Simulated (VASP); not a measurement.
# ZnCdTeSe (an interface model) in VASP: further runs

The runs below take ZnCdTeSe (an interface model) through single point, with r2SCAN, PBE, PBEsol.

All numbers are computed with VASP 6.6.1; they aren't measurements. Logs are shortened: lines on timing, memory, paths and dates and some standing lists are left out, and cuts for length are marked.

**1. Starting point**

The cell holds a interface, 16 atoms: a = 4.306 Å, b = 6.089 Å, c = 17.158 Å, α = 90.00°, β = 90.00°, γ = 90.00°.

The cell was built by a generator and needn't be a form met in nature.

**2. Single point, r2SCAN**

Input file POSCAR:

```
ZnCdTeSe
1.0
    4.3055731906      0.0000000000      0.0000000000
    0.0000000000      6.0890000000      0.0000000000
    0.0000000000      0.0000000000     17.1576574749
Cd Se Zn Te
4 4 4 4
Direct
    0.0000000000      0.0165418852      0.0000531944
    0.5000000000      0.5220121471      0.1225551624
    0.0000000000      0.0220121471      0.2524448376
    0.5000000000      0.5165418852      0.3749468056
    0.5000000000      0.2682226277     -0.0024301708
    0.0000000000      0.7708603193      0.1267654853
    0.5000000000      0.2708603193      0.2482345147
    0.0000000000      0.7682226277      0.3774301708
    0.0000000000     -0.0178265263      0.4979045655
    0.5000000000      0.4806579253      0.6273460460
    0.0000000000     -0.0193420747      0.7476539540
    0.5000000000      0.4821734737      0.8770954345
    0.5000000000      0.2297685002      0.5025529678
    0.0000000000      0.7297631216      0.6229832638
    0.5000000000      0.2297631216      0.7520167362
    0.0000000000      0.7297685002      0.8724470322
```

Input file INCAR.step1:

```
SYSTEM = ZnCdTeSe
ALGO = Normal
EDIFF = 1E-4
ENCUT = 520
GGA = PE
ISMEAR = 0
LASPH = .TRUE.
LCHARG = .FALSE.
LREAL = Auto
LWAVE = .TRUE.
NBANDS = 86
NELM = 100
PREC = Accurate
SIGMA = 0.02
```

Input file INCAR.step2:

```
SYSTEM = ZnCdTeSe
ALGO = Normal
EDIFF = 1E-7
ENCUT = 520
ISIF = 2
ISMEAR = 0
ISTART = 1
LASPH = .TRUE.
LCHARG = .FALSE.
LMIXTAU = .TRUE.
LREAL = Auto
LWAVE = .FALSE.
METAGGA = R2SCAN
NBANDS = 86
NELM = 100
PREC = Accurate
SIGMA = 0.02
```

Input file KPOINTS:

```
k-points
0
G
  6 4 1
  0 0 0
```

Potentials or basis: VASP PAW PBE potentials, release 64 (Cd, Se, Zn, Te).

Command:

```console
$ cat potpaw_PBE.64/Cd/POTCAR potpaw_PBE.64/Se/POTCAR potpaw_PBE.64/Zn/POTCAR potpaw_PBE.64/Te/POTCAR > POTCAR
$ cp INCAR.step1 INCAR
$ mpirun -np 1 vasp_std > vasp.out
$ cp INCAR.step2 INCAR
$ mpirun -np 1 vasp_std > vasp.out
```

OUTCAR:

```text
SYSTEM = ZnCdTeSe
   EDIFF = 1E-7
   ENCUT = 520
   ISIF = 2
   ISMEAR = 0
   ISTART = 1
   LASPH = .TRUE.
   LREAL = Auto
   METAGGA = R2SCAN
   NELM = 100
   PREC = Accurate

 ion  position               nearest neighbor table
   1  0.000  0.017  0.000-   6 2.64   5 2.64   5 2.64  16 2.80
   2  0.500  0.522  0.123-   6 2.63   6 2.63   5 2.64   7 2.64
   3  0.000  0.022  0.252-   7 2.63   7 2.63   8 2.64   6 2.64
   4  0.500  0.517  0.375-   7 2.64   8 2.64   8 2.64  13 2.80
   5  0.500  0.268  0.998-  12 2.44   1 2.64   1 2.64   2 2.64
   6  0.000  0.771  0.127-   2 2.63   2 2.63   1 2.64   3 2.64
[... 8 lines left out ...]
  15  0.500  0.230  0.752-  10 2.63  11 2.63  11 2.63  12 2.64
  16  0.000  0.730  0.872-  12 2.63  12 2.63  11 2.63   1 2.80

  LATTYP: Found a simple orthorhombic cell.
 ALAT       =     4.3055731906
 B/A-ratio  =     1.4142135624
 C/A-ratio  =     3.9849879947

  Lattice vectors:

 A1 = (   4.3055731906,   0.0000000000,   0.0000000000)
 A2 = (   0.0000000000,   6.0890000000,   0.0000000000)
 A3 = (   0.0000000000,   0.0000000000,  17.1576574749)

Analysis of symmetry for initial positions (statically):
=====================================================================
 Subroutine PRICEL returns:
 Original cell was already a primitive cell.

 Routine SETGRP: Setting up the symmetry group for a
 simple orthorhombic supercell.

 Subroutine GETGRP returns: Found  4 space group operations
 (whereof  2 operations were pure point group operations)
 out of a pool of  8 trial point group operations.

The static configuration has the point symmetry C_1h.
 The point group associated with its full space group is C_2v.

Analysis of symmetry for dynamics (positions and initial velocities):
=====================================================================
 Subroutine PRICEL returns:
 Original cell was already a primitive cell.

 Routine SETGRP: Setting up the symmetry group for a
 simple orthorhombic supercell.

 Subroutine GETGRP returns: Found  4 space group operations
 (whereof  2 operations were pure point group operations)
 out of a pool of  8 trial point group operations.

The dynamic configuration has the point symmetry C_1h.
 The point group associated with its full space group is C_2v.

 Subroutine INISYM returns: Found  4 space group operations
 (whereof  2 operations are pure point group operations),
 and found     1 'primitive' translations

[... 116 lines left out ...]
   ISYM   =      2    0-nonsym 1-usesym 2-fastsym
   POTIM  = 0.5000    time-step for ionic-motion
   TEBEG  =    0.0;   TEEND  =   0.0 temperature during run
   PSTRESS=    0.0 pullay stress
   NELECT =     144.0000    total number of electrons
   NUPDOWN=      -1.0000    fix difference up-down
   EMIN   =  10.00;   EMAX   =-10.00  energy-range for DOS
   EFERMI =   0.00;   METHOD = LEGACY
   ISMEAR =     0;   SIGMA  =   0.02  broadening in eV -4-tet -1-fermi 0-gaus
   EFERMI_NEDOS =   21; number of points for ismear=-14 and -15
   IALGO  =     38    algorithm
   IMIX   =      4    mixing-type and parameters
     AMIX     =   0.40;   BMIX     =  1.00
     AMIX_MAG =   1.60;   BMIX_MAG =  1.00
  volume/ion in A,a.u.               =      28.11       189.72
  Fermi-wavevector in a.u.,A,eV,Ry     =   1.119912  2.116327 17.064475  1.254204
  Thomas-Fermi vector in A             =   2.256555
   LORBIT       =      0    0 simple, 1 ext, 2 COOP (PROOUT), +10 PAW based schemes
   METAGGA = R2SCAN    functional components
   LHFCALC =     F    Hartree Fock is set to
   AEXX    =    0.0000 exact exchange contribution
   IVDW    =     0    specifies the selected vdW correction
   LEPSILON=     F    determine dielectric tensor
   LRPA    =     F    only Hartree local field effects (RPA)
 non-spin polarized calculation
 Gauss-broadening in eV      SIGMA  =   0.02
  energy-cutoff  :      520.00
  volume of cell :      449.82
 maximum number of plane-waves:     12172
   NGX = 17   NGY = 23   NGZ = 63

 number of electron     143.9999982 magnetization

 Free energy of the ion-electron system (eV)
  ---------------------------------------------------
  ext. energy  EPLUGINS =         0.00000000
  ---------------------------------------------------
  free energy    TOTEN  =      -285.44701477 eV

  energy without entropy =     -285.44701477  energy(sigma->0) =     -285.44701477

 E-fermi :   2.1890     XC(G=0):  -9.4910

 val. band max:        2.0474630021   @ k =   0.0000   0.0000   0.0000
 cond. band min:       3.1689645958   @ k =   0.0000   0.0000   0.0000
 fundamental gap:      1.1215015937
 Fermi energy:         2.1890345036

 k-point     1 :       0.0000    0.0000    0.0000
  band No.  band energies     occupation
      1     -11.3864      2.00000
      2     -11.2479      2.00000
      3     -11.0773      2.00000
      4     -10.9592      2.00000
      5      -9.8920      2.00000
      6      -9.4563      2.00000
[... 1033 lines left out ...]
     83       7.1909      0.00000
     84       7.1909      0.00000
 [bands above 84 left out]

------------------------ aborting loop because EDIFF is reached ----------------------------------------

  FORCE on cell =-STRESS in cart. coord.  units (eV):
  Direction    XX          YY          ZZ          XY          YZ          ZX
  --------------------------------------------------------------------------------------
  -------------------------------------------------------------------------------------
  Total        3.3663664      3.2140363      3.8674954      0.0000000      0.0000000      0.0000000
  in kB       11.9904926     11.4479155     13.7754388      0.0000000      0.0000000      0.0000000
  external PRESSURE =      12.4046156 kB  Pullay stress =       0.0000000 kB

 VOLUME and BASIS-vectors are now :
 -----------------------------------------------------------------------------
  energy-cutoff  :      520.00
  volume of cell :      449.82
      direct lattice vectors                 reciprocal lattice vectors
     4.305573191  0.000000000  0.000000000     0.232257113  0.000000000  0.000000000
     0.000000000  6.089000000  0.000000000     0.000000000  0.164230580  0.000000000
     0.000000000  0.000000000 17.157657475     0.000000000  0.000000000  0.058283015

 POSITION                                       TOTAL-FORCE (eV/Angst)
 -----------------------------------------------------------------------------------
      0.00000      0.10072      0.00091         0.000000     -0.001974     -0.010176
      2.15279      3.17853      2.10276         0.000000     -0.003345     -0.005243
      0.00000      0.13403      4.33136         0.000000     -0.003345      0.005243
      2.15279      3.14522      6.43321         0.000000     -0.001974      0.010176
      2.15279      1.63321     17.11596         0.000000      0.036414     -0.047246
      0.00000      4.69377      2.17500         0.000000      0.006223      0.019563
[... 8 lines left out ...]
      2.15279      1.39903     12.90285         0.000000      0.000195     -0.002387
      0.00000      4.44356     14.96915         0.000000     -0.026367     -0.013267
 -----------------------------------------------------------------------------------
    total drift:                                0.000000     -0.011824      0.000041

  FREE ENERGIE OF THE ION-ELECTRON SYSTEM (eV)
  ---------------------------------------------------
  free  energy   TOTEN  =      -285.4470147674 eV

  energy  without entropy=     -285.4470147674  energy(sigma->0) =     -285.44701477
```

OSZICAR.step1:

```text
N       E                     dE             d eps       ncg     rms          rms(c)
DAV:   1     0.120151100744E+04    0.12015E+04   -0.63107E+04  2064   0.166E+03
DAV:   2     0.108807408320E+03   -0.10927E+04   -0.10456E+04  2096   0.410E+02
DAV:   3    -0.377190064079E+02   -0.14653E+03   -0.14296E+03  2350   0.145E+02
DAV:   4    -0.446132831896E+02   -0.68943E+01   -0.68492E+01  2344   0.290E+01
DAV:   5    -0.447415053595E+02   -0.12822E+00   -0.12801E+00  2400   0.393E+00    0.153E+01
DAV:   6    -0.425766228434E+02    0.21649E+01   -0.54830E+00  2594   0.220E+01    0.119E+01
DAV:   7    -0.425566969886E+02    0.19926E-01   -0.35801E+00  2426   0.687E+00    0.378E+00
DAV:   8    -0.425171692919E+02    0.39528E-01   -0.29075E-01  2222   0.393E+00    0.107E+00
DAV:   9    -0.425142073651E+02    0.29619E-02   -0.53145E-02  2322   0.133E+00    0.509E-01
DAV:  10    -0.425150563894E+02   -0.84902E-03   -0.50829E-03  2300   0.414E-01    0.230E-01
DAV:  11    -0.425155617498E+02   -0.50536E-03   -0.12247E-03  2218   0.327E-01    0.685E-02
DAV:  12    -0.425156249299E+02   -0.63180E-04   -0.17399E-04  1334   0.218E-01
   1 F= -.42515625E+02 E0= -.42515625E+02  d E =-.264710E-22
```

It took 54 min on 1 thread of Intel Xeon Platinum 8375C at 2.90GHz (Ice Lake), shared host; peak memory 0.69 GiB.

What came out:

| Property | Result |
| --- | --- |
| Free energy | -285.4470 eV |
| Pressure | 1.2 GPa |
| Largest force | 0.060 eV/Å |
| Band gap on the k mesh | 1.12 eV, direct |

Forces in eV/Å, atoms in the order of the input:
```
Cd   0.000 -0.002 -0.010
Cd   0.000 -0.003 -0.005
Cd   0.000 -0.003  0.005
Cd   0.000 -0.002  0.010
Se   0.000  0.036 -0.047
Se   0.000  0.006  0.020
Se   0.000  0.006 -0.020
Se   0.000  0.036  0.047
Zn   0.000 -0.013  0.002
Zn   0.000  0.001 -0.006
Zn   0.000  0.001  0.006
Zn   0.000 -0.013 -0.002
Te   0.000 -0.026  0.013
Te   0.000  0.000  0.002
Te   0.000  0.000 -0.002
Te   0.000 -0.026 -0.013
```

Stress tensor (GPa, compression positive):
```
1.20 0.00 0.00
0.00 1.14 0.00
0.00 0.00 1.38
```

Caveat: the PAW data sets were made with another functional, which shifts forces and pressure a little; spin-orbit coupling is left out, which moves the levels of the heavy elements. r2SCAN opens gaps a little over a GGA but as a rule still falls short of measured ones.

**3. Single point, PBE**

Input file INCAR:

```
SYSTEM = ZnCdTeSe
  PREC = Accurate
  ENCUT = 520
  EDIFF = 1E-7
  ISMEAR = 0
  SIGMA = 0.02
  LREAL = Auto
  LASPH = .True.
  NELM = 100
  ALGO = Fast
  ISIF = 2
  LWAVE = .False.
  LCHARG = .True.
  GGA = PE
  LELF = .True.
  LVHAR = .True.
  NBANDS = 86
```

Input file KPOINTS:

```
regular mesh
0
Gamma
  6 4 1
  0 0 0
```

POSCAR is that of step 2.

Potentials or basis: VASP PAW PBE potentials, release 64 (Cd, Se, Zn, Te).

Command:

```console
$ cat potpaw_PBE.64/Cd/POTCAR potpaw_PBE.64/Se/POTCAR potpaw_PBE.64/Zn/POTCAR potpaw_PBE.64/Te/POTCAR > POTCAR
$ mpirun -np 1 vasp_std > vasp.out
```

It took 15 min on 1 thread of Intel Xeon Platinum 8375C at 2.90GHz (Ice Lake), shared host; peak memory 0.63 GiB.

The run converged. Its results:

| Property | Result |
| --- | --- |
| Free energy | -42.5157 eV |
| Pressure | 2.8 GPa |
| Largest force | 0.030 eV/Å |
| Band gap on the k mesh | 0.65 eV, direct |

Forces on the atoms (eV/Å):
```
Cd   0.000 -0.016 -0.024
Cd   0.000 -0.004 -0.007
Cd   0.000 -0.004  0.007
Cd   0.000 -0.016  0.024
Se   0.000  0.011 -0.011
Se   0.000  0.004  0.019
Se   0.000  0.004 -0.019
Se   0.000  0.011  0.011
Zn   0.000  0.011  0.027
Zn   0.000  0.003  0.009
Zn   0.000  0.003 -0.009
Zn   0.000  0.011 -0.027
Te   0.000 -0.011  0.003
Te   0.000  0.001 -0.005
Te   0.000  0.001  0.005
Te   0.000 -0.011 -0.003
```

Stress tensor (GPa, compression positive):
```
2.69 0.00 0.00
0.00 2.64 0.00
0.00 0.00 2.96
```

Levels at points of the mesh, in eV from the valence-band top:
| k point | band 70 | band 71 | band 72 | band 73 | band 74 | band 75 |
| --- | --- | --- | --- | --- | --- | --- |
| (0.00, 0.00, 0.00) | -0.20 | -0.12 | 0.00 | 0.65 | 2.37 | 2.48 |
| (0.50, 0.00, 0.00) | -1.89 | -0.98 | -0.98 | 2.55 | 2.55 | 2.63 |
| (0.00, 0.50, 0.00) | -0.94 | -0.87 | -0.87 | 1.86 | 1.86 | 2.51 |
| (0.50, 0.50, 0.00) | -0.97 | -0.95 | -0.95 | 1.94 | 1.94 | 3.44 |

Caveat: spin-orbit coupling is left out, which moves the levels of the heavy elements.

**4. Single point, PBEsol**

Input file INCAR:

```
PREC = Accurate ; ENCUT = 520
EDIFF = 1E-6 ; ISMEAR = 0
SIGMA = 0.02 ; LREAL = Auto
LASPH = True ; NELM = 60
ALGO = Fast ; ISIF = 2
LWAVE = False ; LCHARG = True
GGA = PS ; LELF = True
LVHAR = True ; NBANDS = 86
```

Input file KPOINTS:

```
regular mesh
0
Gamma
  6 4 1
```

POSCAR is that of step 3.

Command:

```console
$ cat potpaw_PBE.64/Cd/POTCAR potpaw_PBE.64/Se/POTCAR potpaw_PBE.64/Zn/POTCAR potpaw_PBE.64/Te/POTCAR > POTCAR
$ mpirun -np 1 vasp_std > vasp.out
```

It took 11 min on 1 thread of Intel Xeon Platinum 8488C (Sapphire Rapids), shared host; peak memory 0.64 GiB.

The run converged. Its results:

- Free energy: -48.3477 eV
- Pressure: 0.0 GPa
- Largest force: 0.023 eV/Å
- Band gap on the k mesh: 0.55 eV, direct

Forces in eV/Å, atoms in the order of the input:
```
Cd   0.000 -0.010 -0.009
Cd   0.000 -0.002  0.000
Cd   0.000 -0.002  0.000
Cd   0.000 -0.010  0.009
Se   0.000  0.011 -0.021
Se   0.000  0.002  0.007
Se   0.000  0.002 -0.007
Se   0.000  0.011  0.021
Zn   0.000  0.002  0.008
Zn   0.000  0.000  0.003
Zn   0.000  0.000 -0.003
Zn   0.000  0.002 -0.008
Te   0.000 -0.005  0.001
Te   0.000  0.003  0.003
Te   0.000  0.003 -0.003
Te   0.000 -0.005 -0.001
```

Stress tensor (GPa, compression positive):
```
-0.06  0.00  0.00
 0.00 -0.12  0.00
 0.00  0.00  0.23
```

Levels at points of the mesh, in eV from the valence-band top:
| k point | band 70 | band 71 | band 72 | band 73 | band 74 | band 75 |
| --- | --- | --- | --- | --- | --- | --- |
| (0.00, 0.00, 0.00) | -0.19 | -0.11 | 0.00 | 0.55 | 2.29 | 2.41 |
| (0.50, 0.00, 0.00) | -1.91 | -0.99 | -0.99 | 2.43 | 2.43 | 2.56 |
| (0.00, 0.50, 0.00) | -0.94 | -0.88 | -0.88 | 1.77 | 1.77 | 2.43 |
| (0.50, 0.50, 0.00) | -0.98 | -0.95 | -0.95 | 1.85 | 1.85 | 3.39 |

Caveat: the PAW data sets were made with another functional, which shifts forces and pressure a little; spin-orbit coupling is left out, which moves the levels of the heavy elements. As with any semilocal functional, this PBEsol gap is likely too small.

(Part 1 of 2 ends here.)
